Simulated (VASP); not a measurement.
Computed with r2SCAN meta-GGA, VASP's PBE PAW potentials (set 64) (plane waves; VASP).

The input files of a VASP run:

File KPOINTS:
```
Regular mesh
0
G
  7 7 5
```

### POSCAR
```
Te
1.0
  2.3076120656  -3.9969010092   0.0000000000
  2.3076120656   3.9969010092   0.0000000000
  0.0000000000   0.0000000000   5.9031093431
Te
3
Cart
  0.5877347843   1.0179864231   3.9354081964
  3.4397545626  -0.0000000000   0.0000000000
  0.5877347843  -1.0179864231   1.9677011467
```

**INCAR**
```
SYSTEM = Te
PREC = Accurate
ENCUT = 520
EDIFF = 1E-7
NELM = 100
ALGO = Normal
LREAL = .FALSE.
LASPH = .TRUE.
ISMEAR = 0
SIGMA = 0.05
METAGGA = R2SCAN
LMIXTAU = .TRUE.
LMAXMIX = 4
LWAVE = .FALSE.
LCHARG = .FALSE.
ISIF = 4
IBRION = 2
NSW = 30
EDIFFG = -0.01
```

POTCAR, in this order: Te (PBE.64 set). Program: vasp_std.

The resulting files:

OUTCAR:
```
 ion  position               nearest neighbor table
   1  0.000  0.255  0.667-   2 2.83   3 2.83   2 3.61   2 3.61   3 3.61   3 3.61
   2  0.745  0.745  0.000-   3 2.83   1 2.83   1 3.61   3 3.61   3 3.61   1 3.61
   3  0.255  0.000  0.333-   2 2.83   1 2.83   2 3.61   2 3.61   1 3.61   1 3.61
  LATTYP: Found a hexagonal cell.
 ALAT       =     4.6152238432
 C/A-ratio  =     1.2790515788
 Subroutine PRICEL returns:
 Original cell was already a primitive cell.
 Subroutine GETGRP returns: Found  6 space group operations
The static configuration has the point symmetry C_2 .
 The point group associated with its full space group is D_3 .
The dynamic configuration has the point symmetry C_2 .
 Subroutine INISYM returns: Found  6 space group operations
 Subroutine IBZKPT returns following result:
 Found     32 irreducible k-points:

 Following reciprocal coordinates:
            Coordinates               Weight
  0.000000  0.000000  0.000000      1.000000
  0.142857 -0.000000  0.000000      6.000000
  0.285714 -0.000000  0.000000      6.000000
  0.428571 -0.000000  0.000000      6.000000
  0.142857  0.142857  0.000000      6.000000
  0.285714  0.142857  0.000000     12.000000
  0.428571  0.142857  0.000000      6.000000
  0.285714  0.285714  0.000000      6.000000
  0.000000  0.000000  0.200000      2.000000
  0.142857 -0.000000  0.200000      6.000000
 -0.000000  0.142857  0.200000      6.000000
  0.285714 -0.000000  0.200000      6.000000
 -0.000000  0.285714  0.200000      6.000000
  0.428571 -0.000000  0.200000      6.000000
 -0.000000  0.428571  0.200000      6.000000
  0.142857  0.142857  0.200000     12.000000
  0.285714  0.142857  0.200000     12.000000
 -0.142857  0.428571  0.200000     12.000000
  0.428571  0.142857  0.200000     12.000000
  0.285714  0.285714  0.200000     12.000000
  0.000000  0.000000  0.400000      2.000000
  0.142857 -0.000000  0.400000      6.000000
 -0.000000  0.142857  0.400000      6.000000
  0.285714 -0.000000  0.400000      6.000000
 -0.000000  0.285714  0.400000      6.000000
  0.428571 -0.000000  0.400000      6.000000
 -0.000000  0.428571  0.400000      6.000000
  0.142857  0.142857  0.400000     12.000000
  0.285714  0.142857  0.400000     12.000000
 -0.142857  0.428571  0.400000     12.000000
  0.428571  0.142857  0.400000     12.000000
  0.285714  0.285714  0.400000     12.000000
   k-points           NKPTS =     32   k-points in BZ     NKDIM =     32   number of bands    NBANDS=     13
   number of dos      NEDOS =    301   number of ions     NIONS =      3
   total plane-waves  NPLWV =  62208
   dimension x,y,z NGX =    36 NGY =   36 NGZ =   48
   dimension x,y,z NGXF=    72 NGYF=   72 NGZF=   96
   ions per type =               3
   PREC   = accura    normal or accurate (medium, high low for compatibility)
   ISTART =      0    job   : 0-new  1-cont  2-samecut
   ICHARG =      2    charge: 1-file 2-atom 10-const
   ISPIN  =      1    spin polarized calculation?
   LNONCOLLINEAR =      F non collinear calculations
   LSORBIT =      F    spin-orbit coupling
   INIWAV =      1    electr: 0-lowe 1-rand  2-diag
   ENCUT  =  520.0 eV  38.22 Ry    6.18 a.u.   8.58  8.58 10.98*2*pi/ulx,y,z
   NELM   =    100;   NELMIN=  2; NELMDL= -5     # of ELM steps
   EDIFF  = 0.1E-06   stopping-criterion for ELM
   LREAL  =      F    real-space projection
   NLSPLINE    = F    spline interpolate recip. space projectors
   LMAXMIX     =    4 max onsite mixed and CHGCAR
   VOSKOWN=      0    Vosko Wilk Nusair interpolation
   EDIFFG = -.1E-01   stopping-criterion for IOM
   NSW    =     30    number of steps for IOM
   NBLOCK =      1;   KBLOCK =     30    inner block; outer block
   IBRION =      2    ionic relax: 0-MD 1-quasi-New 2-CG
...
```

**OSZICAR**
```
       N       E                     dE             d eps       ncg     rms          rms(c)
DAV:   1     0.106522785384E+02    0.10652E+02   -0.67707E+03   832   0.113E+03
DAV:   2    -0.736524970381E+02   -0.84305E+02   -0.81245E+02  1124   0.157E+02
DAV:   3    -0.792361304777E+02   -0.55836E+01   -0.55494E+01  1027   0.462E+01
DAV:   4    -0.793231567941E+02   -0.87026E-01   -0.86951E-01   942   0.707E+00
DAV:   5    -0.793250894351E+02   -0.19326E-02   -0.19326E-02  1064   0.109E+00    0.956E+00
DAV:   6    -0.771073761345E+02    0.22177E+01   -0.24599E-01   832   0.484E+00    0.718E+00
DAV:   7    -0.749044181160E+02    0.22030E+01   -0.12839E+00   842   0.716E+00    0.472E+00
DAV:   8    -0.761856227534E+02   -0.12812E+01   -0.61376E-01   832   0.621E+00    0.526E-01
DAV:   9    -0.760850165891E+02    0.10061E+00   -0.10481E-01   832   0.292E+00    0.186E-01
DAV:  10    -0.762442565927E+02   -0.15924E+00   -0.44364E-02   832   0.181E+00    0.281E-01
DAV:  11    -0.762438685761E+02    0.38802E-03   -0.40038E-04  1007   0.181E-01    0.273E-01
DAV:  12    -0.762440555829E+02   -0.18701E-03   -0.25745E-03   832   0.559E-01    0.492E-01
DAV:  13    -0.762460415760E+02   -0.19860E-02   -0.24576E-03   832   0.466E-01    0.215E-01
DAV:  14    -0.762462796011E+02   -0.23803E-03   -0.93570E-05   942   0.891E-02    0.211E-01
DAV:  15    -0.762462360122E+02    0.43589E-04   -0.53304E-06   956   0.205E-02    0.196E-01
DAV:  16    -0.762445791135E+02    0.16569E-02   -0.27597E-03   832   0.498E-01    0.789E-02
DAV:  17    -0.762464986837E+02   -0.19196E-02   -0.10231E-03   832   0.335E-01    0.495E-02
DAV:  18    -0.762464935156E+02    0.51680E-05   -0.11669E-05   852   0.288E-02    0.365E-02
DAV:  19    -0.762464928211E+02    0.69453E-06   -0.53858E-07  1118   0.679E-03    0.358E-02
DAV:  20    -0.762464978667E+02   -0.50456E-05   -0.23651E-06   832   0.140E-02    0.357E-02
DAV:  21    -0.762465007166E+02   -0.28499E-05   -0.20649E-06   842   0.163E-02    0.260E-02
DAV:  22    -0.762465025890E+02   -0.18724E-05   -0.24394E-06   832   0.172E-02    0.260E-02
DAV:  23    -0.762465044926E+02   -0.19036E-05   -0.50042E-06   832   0.212E-02    0.159E-02
DAV:  24    -0.762465067640E+02   -0.22714E-05   -0.69240E-07   832   0.107E-02    0.852E-03
DAV:  25    -0.762465066109E+02    0.15317E-06   -0.40961E-07   832   0.894E-03    0.568E-03
DAV:  26    -0.762465081030E+02   -0.14921E-05   -0.33878E-07   847   0.557E-03    0.148E-03
DAV:  27    -0.762465077993E+02    0.30375E-06   -0.48882E-08   421   0.239E-03    0.946E-04
DAV:  28    -0.762465080530E+02   -0.25376E-06   -0.83148E-09   416   0.847E-04    0.859E-04
DAV:  29    -0.762465080191E+02    0.33944E-07   -0.30035E-09   416   0.477E-04
   1 F= -.76246508E+02 E0= -.76246508E+02  d E =-.762465E+02
```

### OUTCAR
```
------------------------ aborting loop because EDIFF is reached ----------------------------------------
  FORCE on cell =-STRESS in cart. coord.  units (eV):
  Direction    XX          YY          ZZ          XY          YZ          ZX
  --------------------------------------------------------------------------------------
  Total       -0.0105722     -0.0105722      0.0177155      0.0000000      0.0000000      0.0000000
  in kB       -0.1555528     -0.1555528      0.2606556      0.0000000      0.0000000      0.0000000
  external PRESSURE =      -0.0168167 kB  Pullay stress =       0.0000000 kB
  volume of cell :      108.89
      direct lattice vectors                 reciprocal lattice vectors
     2.307612066 -3.996901009  0.000000000     0.216674201 -0.125096919  0.000000000
     2.307612066  3.996901009  0.000000000     0.216674201  0.125096919  0.000000000
     0.000000000  0.000000000  5.903109343     0.000000000  0.000000000  0.169402249
 POSITION                                       TOTAL-FORCE (eV/Angst)
 -----------------------------------------------------------------------------------
      0.58773      1.01799      3.93541         0.002074      0.003592      0.000000
      3.43975      0.00000      0.00000        -0.004147      0.000000      0.000000
      0.58773     -1.01799      1.96770         0.002074     -0.003592     -0.000000
 -----------------------------------------------------------------------------------
    total drift:                               -0.000169     -0.000397      0.000012
  FREE ENERGIE OF THE ION-ELECTRON SYSTEM (eV)
  ---------------------------------------------------
  free  energy   TOTEN  =       -76.2465080191 eV

  energy  without entropy=      -76.2465080191  energy(sigma->0) =      -76.24650802

 reached required accuracy - stopping structural energy minimisation
```
(Selected blocks of OUTCAR.)

OUTCAR:
```
 val. band max:        4.8013516306   @ k =   0.2857   0.2857   0.4000

 cond. band min:       5.7587629929   @ k =   0.0000   0.0000   0.4000


 Fermi energy:         5.0306408980

 k-point     1 :       0.0000    0.0000    0.0000
  band No.  band energies     occupation
      1      -8.9118      2.00000
      2      -5.4969      2.00000
      3      -5.4969      2.00000
      4       1.7510      2.00000
      5       1.9815      2.00000
      6       1.9816      2.00000
      7       3.2833      2.00000
      8       3.2834      2.00000
      9       4.2923      2.00000
     10       6.1894      0.00000
     11       6.1894      0.00000
     12       6.7138      0.00000
     13      10.3959      0.00000

 k-point     2 :       0.1429   -0.0000    0.0000
  band No.  band energies     occupation
      1      -8.7962      2.00000
      2      -5.5561      2.00000
      3      -5.4706      2.00000
      4       1.0344      2.00000
      5       1.5319      2.00000
      6       1.8571      2.00000
      7       3.5015      2.00000
      8       3.8372      2.00000
      9       4.2575      2.00000
     10       6.0598      0.00000
     11       6.1787      0.00000
     12       6.7047      0.00000
     13      10.0917      0.00000

 k-point     3 :       0.2857   -0.0000    0.0000
  band No.  band energies     occupation
      1      -8.4891      2.00000
      2      -5.7749      2.00000
      3      -5.4062      2.00000
      4       0.3496      2.00000
      5       0.9738      2.00000
      6       1.5352      2.00000
      7       3.1411      2.00000
      8       3.7843      2.00000
      9       4.0907      2.00000
     10       6.1996      0.00000
     11       6.3796      0.00000
     12       7.4415      0.00000
     13       9.2681      0.00000

 k-point     4 :       0.4286   -0.0000    0.0000
  band No.  band energies     occupation
      1      -8.1602      2.00000
      2      -6.0753      2.00000
      3      -5.3496      2.00000
...
```

Unless said otherwise, spin-orbit coupling is left out, though it shifts the bands of the heavy elements here. The band edges printed are only those on the 7 × 7 × 5 mesh. It misses the zone corner H, near which trigonal tellurium has its band edges, so the gap read from them is too wide.

The compound is Te in the trig structure. It was relaxed first, which changed the volume by +7 %.
